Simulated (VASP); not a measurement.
Here is the system:

```yaml
crystal:
  lattice:
    - [0.00000, 3.12637, 3.12637]
    - [3.12637, 0.00000, 3.12637]
    - [3.12637, 3.12637, 0.00000]
  atoms:
    - { symbol: Mg, position: [0.25000, 0.25000, 0.25000] }
    - { symbol: Mg, position: [0.75000, 0.75000, 0.75000] }
    - { symbol: Ge, position: [0.00000, 0.00000, 0.00000] }
```

All values below come from PBE GGA with D3 dispersion (Becke-Johnson damping), VASP's PBE PAW potentials (set 64) (plane waves; VASP 6.6.1). Settings: 520 eV cut-off, 6×6×6 Γ-centred mesh, Gaussian smearing of 0.050 eV, potentials Mg Ge_d.

Problem. Give the stress tensor in GPa (positive for a compressed cell).

Solution. 
```
1.80  0.00  0.00
0.00  1.80  0.00
0.00  0.00  1.80
```
The pressure is its mean diagonal, 1.80 GPa.

The compound is Mg2Ge in the antifluorite structure. This cell is one point of a volume scan, at 0.97 of the reference volume.
